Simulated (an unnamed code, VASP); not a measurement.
# Cross-check of TiTeSe between VASP and the unnamed code, part 2 of 2

Aim: how closely do two programs agree when they are given the same cell, functional and k mesh? The cell is taken from a series of runs on this material, whose earlier steps may have relaxed, scaled, displaced or heated it; both programs get it as it stands.

VASP 6.6.1 and the unnamed code.

So far: The structure; VASP: zone-centre phonons, PBEsol.

## (3) the unnamed code: zone-centre phonons, PBEsol

Level of this step: the unnamed code beside VASP: Kohn-Sham DFT, plane waves, PBEsol (unnamed code).

The unnamed code runs on its PAW soft_1 files.

The same cell, functional, mesh and smearing now go to the unnamed code, which takes its cutoff from its data sets.

input.yaml

```yaml
crystal:
  lattice:
    - [3.5700281122, 0.0, 0.0]
    - [-1.7850140561, 3.2463217894, 0.0]
    - [0.0, 0.0, 30.0]
  atoms:
    - { symbol: Ti, position: [0.0007875045, 0.001575009, 0.3371809032] }
    - { symbol: Se, position: [0.329244297, 0.658488594, 0.382999652] }
    - { symbol: Te, position: [0.6699681985, 0.3399363971, 0.2764861112] }
  periodic: [true, true, false]
kpoints:
  mp_grid: { grid: [15, 15, 1] }
hamiltonian:
  xc: pbesol
  pseudopotentials: { kind: paw, paw: { folder: soft_1 }, xc_functional: pbe }
scf:
  occupations: { method: methfessel_paxton, width: 0.2 }
output:
  eigenvalues: true
phonons:
  method: dfpt
```

The run is started by

```bash
> dft run input.yaml --threads 4 --pin off --max-ram 16384MiB --backend cpu --events-out ev --progress --plain --runs-dir out
```

Numbers of over 12 decimals in the logs are rounded to 6 here.

The program printed:

```text
zone centre: on kpoints.mp_grid the ground state, and the responses unless they are solved on pairs of k-points, stand on 64 of the mesh's 225 k-points, reduced under 2 symmetry operations, with k and −k counted as one. Each operation leaves every solved displacement unchanged or reverses it
Engine: dft, aarch64-unknown-linux-gnu
Pseudopotentials: kind: paw
Pseudopotential: Ti, paw, valence charge 12, recommended cutoff 420 eV (normal), soft_1/Ti.paw
Pseudopotential: Se, paw, valence charge 16, recommended cutoff 420 eV (normal), soft_1/Se.paw
Pseudopotential: Te, paw, valence charge 16, recommended cutoff 420 eV (normal), soft_1/Te.paw
Functional definition: PBEsol
  exchange = pbesol_x
  correlation = pbesol_c
Crystal: 3 atoms, lattice volume = 347.684 Å³
Basis set: ecut = 420 eV, 6779 PW (Γ), exchange–correlation on 60×60×432 points (8 copies of the dense FFT grid, shifted against one another)
Bands: 27, of which v1, the nominal top of the filled ones, is band 22 counted from 1 (21 counted from 0)
Symmetry: 2 space group operations
k-points: 64 of 225 (time reversal used)
Non-local potential: Ti, projectors of the file, l = 0: 3, l = 1: 2, l = 2: 3, l = 3: 1
Non-local potential: Se, projectors of the file, l = 0: 2, l = 1: 2, l = 2: 3, l = 3: 1
Non-local potential: Te, projectors of the file, l = 0: 2, l = 1: 2, l = 2: 2, l = 3: 1
PAW form: soft (Blöchl's): semilocal exchange-correlation on the pseudo side does not see the compensation charge
PAW frozen core: Ti, regenerated for the run's functional, and the local potential with it (the file was generated under x = pbe(κ = 0.804, μ = 0.219515), c = pbe(β = 0.066725))
PAW frozen core: Se, regenerated for the run's functional, and the local potential with it (the file was generated under x = pbe(κ = 0.804, μ = 0.219515), c = pbe(β = 0.066725))
PAW frozen core: Te, regenerated for the run's functional, and the local potential with it (the file was generated under x = pbe(κ = 0.804, μ = 0.219515), c = pbe(β = 0.066725))
PAW one-centre angular grid: Ti, 590 points (default); XC on 64 Gauss nodes
PAW one-centre angular grid: Se, 590 points (default); XC on 64 Gauss nodes
PAW one-centre angular grid: Te, 590 points (default); XC on 64 Gauss nodes
Initial density: superposition of atomic densities (neutral atoms: chi_scale 0, normalization atom)
Initial wavefunctions: pseudopotential atomic-orbital guess
Functional: x = pbesol(κ = 0.804, μ = 0.123457), c = pbesol(β = 0.046)
SCF iter   1: F=—  HF=-14802.865792 eV  |F-HF|=—  |Δ(HF+E_count)|=         —  Δρ=1.73e-2  dr2=1.85e0  ethr=3.10e-3  ⟨swp⟩=13.3  Hψ=11335  notcnv=0
preconditioner: auto → LDOS  [metal: Δε(μ)=0.029 eV  Ē_g=7.011 eV  σ=0.200 eV  W_gap=0.12  n_scr=18 (ndim 8)  ℏωp=8.0 eV  f_vac=0.755  D(μ)=1.15/eV (n_scr^D=6)  β→1.0]
SCF iter   2: F=—  HF=-14803.207099 eV  |F-HF|=—  |Δ(HF+E_count)|=   3.41e-1  S|Δr|=    0.00e0  Δρ=1.42e-2  dr2=5.17e0  ethr=3.10e-3  ⟨swp⟩=4.8  Hψ=4894  notcnv=0  recentre
SCF iter   3: F=—  HF=-14802.432855 eV  |F-HF|=—  |Δ(HF+E_count)|=   7.74e-1  S|Δr|=    0.00e0  Δρ=4.58e-3  dr2=3.76e-1  ethr=3.10e-3  ⟨swp⟩=4.4  Hψ=4305  notcnv=0
SCF iter   4: F=—  HF=-14802.396904 eV  |F-HF|=—  |Δ(HF+E_count)|=   3.60e-2  S|Δr|=    0.00e0  Δρ=2.20e-3  dr2=2.67e-2  ethr=8.55e-4  ⟨swp⟩=1.9  Hψ=2425  notcnv=0
SCF iter   5: F=—  HF=-14802.395750 eV  |F-HF|=—  |Δ(HF+E_count)|=   1.15e-3  S|Δr|=    0.00e0  Δρ=6.44e-4  dr2=1.53e-3  ethr=6.07e-5  ⟨swp⟩=3.2  Hψ=3424  notcnv=0
SCF iter   6: F=—  HF=-14802.395539 eV  |F-HF|=—  |Δ(HF+E_count)|=   2.11e-4  S|Δr|=    0.00e0  Δρ=2.79e-4  dr2=1.78e-4  ethr=3.48e-6  ⟨swp⟩=3.2  Hψ=3438  notcnv=0
SCF iter   7: F=—  HF=-14802.395614 eV  |F-HF|=—  |Δ(HF+E_count)|=   7.54e-5  S|Δr|=    0.00e0  Δρ=6.10e-5  dr2=1.68e-5  ethr=4.06e-7  ⟨swp⟩=3.1  Hψ=3309  notcnv=0
SCF iter   8: F=—  HF=-14802.395612 eV  |F-HF|=—  |Δ(HF+E_count)|=   1.47e-6  S|Δr|=    0.00e0  Δρ=1.82e-5  dr2=1.19e-6  ethr=3.82e-8  ⟨swp⟩=3.0  Hψ=2855  notcnv=0
SCF iter   9: F=—  HF=-14802.395602 eV  |F-HF|=—  |Δ(HF+E_count)|=   1.08e-5  S|Δr|=    0.00e0  Δρ=3.97e-6  dr2=9.22e-8  ethr=2.71e-9  ⟨swp⟩=3.0  Hψ=3542  notcnv=0
SCF iter  10: F=—  HF=-14802.395602 eV  |F-HF|=—  |Δ(HF+E_count)|=   3.23e-7  S|Δr|=    0.00e0  Δρ=1.54e-6  dr2=1.06e-8  ethr=2.10e-10  ⟨swp⟩=3.2  Hψ=3710  notcnv=0
SCF iter  11: F=—  HF=-14802.395602 eV  |F-HF|=—  |Δ(HF+E_count)|=   4.93e-8  S|Δr|=    0.00e0  Δρ=2.79e-7  dr2=1.66e-10  ethr=2.41e-11  ⟨swp⟩=3.6  Hψ=3665  notcnv=0
SCF iter  12: F=—  HF=-14802.395602 eV  |F-HF|=—  |Δ(HF+E_count)|=   6.26e-9  S|Δr|=    0.00e0  Δρ=5.82e-8  dr2=1.21e-11  ethr=1.00e-12  ⟨swp⟩=2.6  Hψ=2869  notcnv=0
SCF iter  13: F=-14802.395602 eV  HF=-14802.395602 eV  |F-HF|=3.64e-12  |Δ(HF+E_count)|=  7.97e-10  S|Δr|=    0.00e0  Δρ=2.34e-8  dr2=8.24e-12  ethr=1.00e-12  ⟨swp⟩=13.8  Hψ=11596  notcnv=0
SCF 1 converged in 13 iterations: F = -14802.395602 eV  dr2 = 8.24e-12
  greatest PAW one-centre occupation: 1.000 electrons in one spin orbital (limit 2), on the Se atom at site 1 (counted from 0), in its partial waves of l = 2
DFPT response loops at Γ: preconditioner auto → none (partly filled bands, converged f_vac=0.763); β = 0.50; Broyden in place of MSR1
SCF converged after 13 iterations
Stability not checked: this state was not tested for a lower state beside it, because cold or Methfessel-Paxton smearing, or corrected tetrahedra, fill the levels in a way that the test cannot read (fill_not_monotonic; see scf.lower_state_search)
Free energy (F): -14802.395602 eV
Harris-Foulkes:  -14802.395602 eV  (|F-HF|=3.64e-12)
Internal energy: -14802.396911 eV  (E = F + TS)
E sigma→0 (E₀):  -14802.395929 eV
Entropy (-TS):   0.001309 eV (0.436 meV/atom)
Fermi energy:    -4.950807 eV
--- Per-component energies (eV) ---
  E_band       = -1454.646226
  E_kinetic    = 562.888231
  E_local      = -93288.570482  (includes V_loc(G=0)·N_el)
  E_nonlocal   = -222.797734
  E_hartree    = 46294.636557
  E_xc         = -321.211058
  E_vxc        = -336.996346  (∫ρ·V_xc dr)
  E_paw        = -7696.846447  (= ΣΔE_a)
  E_vpaw       = -758.442987  (= ΣTr[D̂ρ^β])
  E_aug_tail   = -0.000356  (compensation charges beyond the density's cutoff)
  E_ewald      = 39867.981729
  E_core_change = 1.522648  (= ΣΔE_core)
  E_smearing   = 0.001309  (= −TS)
  E_closure    = 0.000000  (closes the sum)
  Σ components = -14802.395602   (vs F -14802.395602, Δ=0.00e0)
--- Band table (eV; the first three rows and the last of 64) ---
  k-point 0: bands = [... 18 lower, -7.2169, -6.6148, -4.7705, -4.5771, -4.2806, -4.1313, -3.8753, -1.5830, ... 1 higher]
  k-point 1: bands = [... 18 lower, -7.2066, -6.4852, -5.1446, -4.7193, -4.4720, -3.8591, -3.7602, -1.9099, ... 1 higher]
  k-point 2: bands = [... 18 lower, -7.1811, -6.3097, -5.9521, -4.9811, -4.5750, -3.6828, -3.5880, -2.4291, ... 1 higher]
  k-point 63: bands = [... 18 lower, -7.9213, -7.7701, -7.0803, -6.6273, -4.4151, -3.8695, -3.5175, -2.7882, ... 1 higher]
--- Phonons (Γ-DFPT): 9 representative perturbations + reference, on 64 of 225 k-points (Σ response iterations 44) ---
  k mesh reduced under 2 symmetry operations, with k and −k counted as one. Each operation leaves every solved displacement unchanged or reverses it
  ASR residual: 6.537e-5 → 0.000e0 eV/Å²; symmetrization residual: 2.846e-5 eV/Å²
  ASR residual per site (eV/Å²): 6.54e-5 1.65e-5 1.96e-5
  Γ frequencies (cm⁻¹): 0.00 0.00 0.00 102.08 102.40 155.90 180.50 185.58 300.51
  non-analytic LO–TO correction: not included (Born effective charges unavailable; polar crystals: no LO–TO splitting at Γ)
```

Elapsed: 3 min, on 4 threads of Arm Neoverse V2, shared host; peak memory 2.4 GiB.

## (4) Side by side

Known differences besides the potentials themselves: the unnamed code cuts the interaction across the vacuum, VASP repeats the sheet without a dipole correction; the data sets hold 44 valence electrons in the unnamed code (on its PAW soft_1 files) and 24 in VASP; the cutoff is 420 eV in the unnamed code and 500 eV in VASP; the unnamed code makes its cores anew for this functional, VASP keeps those of its PBE data sets. Total energies have different zeros and are not compared.

Compared:

```
             quantity  unnamed  VASP  difference
optical mode 1 (cm⁻¹)   102.1  102.5     -0.44 %
optical mode 2 (cm⁻¹)   102.4  102.9     -0.44 %
optical mode 3 (cm⁻¹)   155.9  156.0     -0.09 %
optical mode 4 (cm⁻¹)   180.5  182.1     -0.87 %
optical mode 5 (cm⁻¹)   185.6  187.3     -0.90 %
optical mode 6 (cm⁻¹)   300.5  301.2     -0.21 %
```

Modes are paired by rising frequency, not by their patterns, so a pair may set unlike modes beside each other; they are those without the splitting of longitudinal modes. Where the cell holds vacuum, a pressure given here is an average over it and none of the material.

## (5) What came out

```yaml
r_m_s_difference_of_the_optical_zone_centre_modes_each_program_s_sorted_by_frequency_zone_centre_phonons_pbesol: 1.0 cm⁻¹
difference_in_optical_mode_5_zone_centre_phonons_pbesol: -0.9 %
```

What this shows: The r.m.s. difference of the optical zone-centre modes, each program's sorted by frequency is 1.0 cm⁻¹ (zone-centre phonons, PBEsol). The data sets hold unlike numbers of valence electrons (44 in the unnamed code and 24 in VASP), so part of the differences may come from the potentials. Among the rows given in per cent, the largest difference of the zone-centre phonons, PBEsol pair is in optical mode 5, -0.9 %. Such differences can come from data sets, numerical settings and the points named under the comparisons, not from the functional's error against experiment.

[Lines on the potential files, build, host, timing and source positions are cut from VASP's logs without a mark.]

[Logs are printed without paths, hosts, clocks, repeated set-up lines and the standing remarks that a program may print on its own settings, such as how far it seeks lower states.]

[Hosts, paths, dates, database ids (printed as entryN), source tags and the programs' standing remarks are cut or masked in the printed files.]

[VASP runs that did not converge can be left out without a line of their own.]
